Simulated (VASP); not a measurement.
Method: PBE GGA, VASP's PBE PAW potentials (set 64) (plane waves; VASP).

VASP input:

INCAR:
```
LREAL = .False.
LCHARG = .False.
NELM = 100
EDIFF = 1E-7   ! SCF stop (eV)
ALGO = Normal
ISMEAR = 0
ENCUT = 480
GGA = PE
LWAVE = .False.
SIGMA = 0.05   ! width (eV)
LMAXMIX = 4   ! l cut-off of mixed one-centre charges
SYSTEM = ZnS
PREC = Accurate
ISIF = 2   ! forces and stress, cell fixed
LASPH = .True.
```

File KPOINTS:
```
Automatic mesh
0
Gamma
8 8 8
0 0 0
```

**POSCAR**
```
ZnS
1
    0.0000000000     2.7205248769     2.7205248769
    2.7205248769    -0.0000000000     2.7205248769
    2.7205248769     2.7205248769     0.0000000000
Zn S
1 1
Direct
  0.0091894032  -0.0091894032  -0.0091894032
  0.2500000000   0.2500000000   0.2500000000
```

POTCAR, in this order: Zn S (PBE.64 set). Program: vasp_std.

The resulting files:

File OSZICAR:
```
       N       E                     dE             d eps       ncg     rms          rms(c)
DAV:   1     0.865930346200E+02    0.86593E+02   -0.88061E+03  2478   0.156E+03
DAV:   2    -0.128962990978E+01   -0.87883E+02   -0.83435E+02  2675   0.274E+02
DAV:   3    -0.719776788472E+01   -0.59081E+01   -0.58829E+01  3040   0.729E+01
DAV:   4    -0.727260557512E+01   -0.74838E-01   -0.74812E-01  2775   0.875E+00
DAV:   5    -0.727377582647E+01   -0.11703E-02   -0.11702E-02  3060   0.107E+00    0.684E+00
DAV:   6    -0.686060088614E+01    0.41317E+00   -0.96112E-01  3726   0.366E+01    0.529E+00
DAV:   7    -0.684516829591E+01    0.15433E-01   -0.33531E-01  2600   0.565E+00    0.268E+00
DAV:   8    -0.684466890844E+01    0.49939E-03   -0.55123E-03  2945   0.707E-01    0.779E-01
DAV:   9    -0.684497087483E+01   -0.30197E-03   -0.11224E-03  2768   0.316E-01    0.124E-01
DAV:  10    -0.684511301332E+01   -0.14214E-03   -0.13884E-04  2800   0.128E-01    0.574E-02
DAV:  11    -0.684513593998E+01   -0.22927E-04   -0.34895E-05  2753   0.758E-02    0.765E-03
DAV:  12    -0.684513713222E+01   -0.11922E-05   -0.25968E-06  2894   0.173E-02    0.515E-03
DAV:  13    -0.684513703471E+01    0.97506E-07   -0.26730E-07  2703   0.118E-02
   1 F= -.68451370E+01 E0= -.68451370E+01  d E =-.631594E-11
```

**OUTCAR**
```
------------------------ aborting loop because EDIFF is reached ----------------------------------------
  FORCE on cell =-STRESS in cart. coord.  units (eV):
  Direction    XX          YY          ZZ          XY          YZ          ZX
  --------------------------------------------------------------------------------------
  Total        0.0611833      0.0799239      0.0799239      0.0000000     -0.2518071      0.0000000
  in kB        2.4341942      3.1797959      3.1797959      0.0000000    -10.0182166      0.0000000
  external PRESSURE =       2.9312620 kB  Pullay stress =       0.0000000 kB
  volume of cell :       40.27
      direct lattice vectors                 reciprocal lattice vectors
     0.000000000  2.720524877  2.720524877    -0.183788064  0.183788064  0.183788064
     2.720524877  0.000000000  2.720524877     0.183788064 -0.183788064  0.183788064
     2.720524877  2.720524877  0.000000000     0.183788064  0.183788064 -0.183788064
 POSITION                                       TOTAL-FORCE (eV/Angst)
 -----------------------------------------------------------------------------------
      5.39105      2.72052      2.72052         0.270567      0.000000      0.000000
      1.36026      1.36026      1.36026        -0.270567      0.000000      0.000000
 -----------------------------------------------------------------------------------
    total drift:                               -0.000026     -0.000001     -0.000000
  FREE ENERGIE OF THE ION-ELECTRON SYSTEM (eV)
  ---------------------------------------------------
  free  energy   TOTEN  =        -6.8451370347 eV

  energy  without entropy=       -6.8451370347  energy(sigma->0) =       -6.84513703
```
(Selected blocks of OUTCAR.)

The compound is ZnS in the zinc blende structure. This cell was strained or had an atom moved on purpose.
